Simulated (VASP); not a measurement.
Method: r2SCAN meta-GGA, VASP's PBE PAW potentials (set 64) (plane waves; VASP).

A VASP calculation is set up with these files.

**INCAR**
```
SYSTEM = MgSe
PREC = Accurate
ENCUT = 480
EDIFF = 1E-7
NELM = 100
ALGO = Normal
LREAL = .FALSE.
LASPH = .TRUE.
ISMEAR = 0
SIGMA = 0.05
METAGGA = R2SCAN
LMIXTAU = .TRUE.
LMAXMIX = 4
LWAVE = .FALSE.
LCHARG = .FALSE.
ISIF = 2
```

### POSCAR
```
MgSe
3.864260
 -0.0053032267   0.7070968929   0.7070968929
  0.7070968929  -0.0053032267   0.7070968929
  0.7017936662   0.7017936662   0.0000000000
Mg Se
1 1
Cartesian
  0.7017936662   0.7017936662   1.4141937857
  0.7017936662   0.7017936662   0.7070968929
```

File KPOINTS:
```
Automatic mesh
0
Gamma
8 8 8
0 0 0
```

POTCAR, in this order: Mg Se (PBE.64 set). Program: vasp_std.

What VASP printed:

### OSZICAR
```
       N       E                     dE             d eps       ncg     rms          rms(c)
DAV:   1     0.945389527106E+01    0.94539E+01   -0.35201E+03  1584   0.773E+02
DAV:   2    -0.217084795823E+02   -0.31162E+02   -0.30047E+02  1984   0.101E+02
DAV:   3    -0.227235754910E+02   -0.10151E+01   -0.10151E+01  1808   0.257E+01
DAV:   4    -0.227270572777E+02   -0.34818E-02   -0.34818E-02  2360   0.172E+00
DAV:   5    -0.227270604873E+02   -0.32096E-05   -0.32096E-05  1816   0.420E-02    0.340E+00
DAV:   6    -0.213473714728E+02    0.13797E+01   -0.10125E+00  1768   0.689E+00    0.252E+00
DAV:   7    -0.211616502900E+02    0.18572E+00   -0.41747E-01  1560   0.357E+00    0.781E-01
DAV:   8    -0.213318635960E+02   -0.17021E+00   -0.24039E-01  1808   0.410E+00    0.636E-01
DAV:   9    -0.213191618201E+02    0.12702E-01   -0.49983E-02  1616   0.221E+00    0.154E-01
DAV:  10    -0.213221121853E+02   -0.29504E-02   -0.21985E-04  2264   0.180E-01    0.156E-01
DAV:  11    -0.213523662995E+02   -0.30254E-01   -0.51749E-03  1608   0.703E-01    0.153E-01
DAV:  12    -0.213764031857E+02   -0.24037E-01   -0.63569E-03  1888   0.771E-01    0.197E-01
DAV:  13    -0.213734243490E+02    0.29788E-02   -0.59691E-03  1520   0.110E+00    0.522E-01
DAV:  14    -0.213687224158E+02    0.47019E-02   -0.30023E-03  1520   0.733E-01    0.830E-01
DAV:  15    -0.213772150614E+02   -0.84926E-02   -0.38458E-03  1520   0.836E-01    0.352E-01
DAV:  16    -0.213781211203E+02   -0.90606E-03   -0.58600E-04  1792   0.337E-01    0.810E-02
DAV:  17    -0.213781792422E+02   -0.58122E-04   -0.30388E-05  1744   0.808E-02    0.461E-02
DAV:  18    -0.213781941712E+02   -0.14929E-04   -0.30036E-05  1608   0.787E-02    0.322E-03
DAV:  19    -0.213782145469E+02   -0.20376E-04   -0.92527E-06  1664   0.513E-02    0.139E-02
DAV:  20    -0.213782128641E+02    0.16827E-05   -0.15469E-06  1848   0.172E-02    0.296E-04
DAV:  21    -0.213782128992E+02   -0.35037E-07   -0.11174E-07  1616   0.554E-03
   1 F= -.21378213E+02 E0= -.21378213E+02  d E =-.230165E-15
```

OUTCAR:
```
------------------------ aborting loop because EDIFF is reached ----------------------------------------
  FORCE on cell =-STRESS in cart. coord.  units (eV):
  Direction    XX          YY          ZZ          XY          YZ          ZX
  --------------------------------------------------------------------------------------
  Total       -0.0030004     -0.0030004     -0.0075392      0.1871063      0.0000000      0.0000000
  in kB       -0.1178290     -0.1178290     -0.2960717      7.3478043      0.0000000      0.0000000
  external PRESSURE =      -0.1772433 kB  Pullay stress =       0.0000000 kB
  volume of cell :       40.80
      direct lattice vectors                 reciprocal lattice vectors
    -0.020493047  2.732406239  2.732406239    -0.181626695  0.181626695  0.182988896
     2.732406239 -0.020493047  2.732406239     0.181626695 -0.181626695  0.182988896
     2.711913192  2.711913192  0.000000000     0.184371683  0.184371683 -0.182988896
 POSITION                                       TOTAL-FORCE (eV/Angst)
 -----------------------------------------------------------------------------------
      0.00000      0.00000      0.00000        -0.000000      0.000000      0.000000
      2.71191      2.71191      2.73241         0.000000     -0.000000     -0.000000
 -----------------------------------------------------------------------------------
    total drift:                                0.000000      0.000000      0.000000
  FREE ENERGIE OF THE ION-ELECTRON SYSTEM (eV)
  ---------------------------------------------------
  free  energy   TOTEN  =       -21.3782128992 eV

  energy  without entropy=      -21.3782128992  energy(sigma->0) =      -21.37821290
```
(Selected blocks of OUTCAR.)

The compound is MgSe in the rock salt structure. This cell was strained or had an atom moved on purpose.
